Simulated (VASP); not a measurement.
Set up this calculation in VASP 6.6.1, as the native input.

```yaml
Task: single point
Functional: PBE
Dispersion: D3(BJ)
Potentials_or_basis: VASP PAW PBE potentials, release 64 (Pt, S, Se)
Cutoff: 520 eV
k_mesh: 9 × 9 × 1
Occupations: gaussian, width 0.02 eV
Spin: no spin polarisation
Dipole_correction: yes
Further_INCAR_settings: ALGO = Fast; EDIFF = 1e-06; NBANDS = 18
```

The structure of PtSeS lies in POSCAR:

```
PtSeS
1.0
    3.6237298717      0.0000000000      0.0000000000
   -1.8118649359      3.1382421254      0.0000000000
    0.0000000000      0.0000000000     32.0000000000
Pt S Se
1 1 1
Direct
    0.0000000000      0.0000000000      0.5013976222
    0.3333333333      0.6666666667      0.5394370197
    0.6666666667      0.3333333333      0.4591653581
```

The cell was built by a generator and needn't be a form met in nature.

One way to write it, as run:

INCAR

```
SYSTEM = PtSeS
PREC = Accurate
ENCUT = 520
EDIFF = 1E-6
ISMEAR = 0
SIGMA = 0.02
LREAL = .FALSE.
LASPH = .TRUE.
NELM = 100
ALGO = Fast
ISIF = 2
LWAVE = .FALSE.
LCHARG = .FALSE.
LDIPOL = .TRUE.
IDIPOL = 3
DIPOL = 0.5 0.5 0.500
GGA = PE
IVDW = 12
NBANDS = 18
```

KPOINTS

```
regular mesh
0
G
  9 9 1
  0 0 0
```

Potentials or basis: VASP PAW PBE potentials, release 64 (Pt, S, Se).

Command:

```bash
$ cat potpaw_PBE.64/Pt/POTCAR potpaw_PBE.64/S/POTCAR potpaw_PBE.64/Se/POTCAR > POTCAR
$ mpirun -np 1 vasp_std > vasp.out
```

It gave:

```
Largest force              : 0.038 eV/Å
Band gap on the k mesh     : 1.54 eV, indirect (least direct gap 1.66 eV)
Dispersion energy per atom : -0.287 eV
```

Caveat: spin-orbit coupling is left out, which moves the levels of the heavy elements.

Run time: 2.8 min on 1 thread of Intel(R) Xeon(R) Platinum 8488C (Sapphire Rapids), on a shared host, peak memory 0.5 GiB.
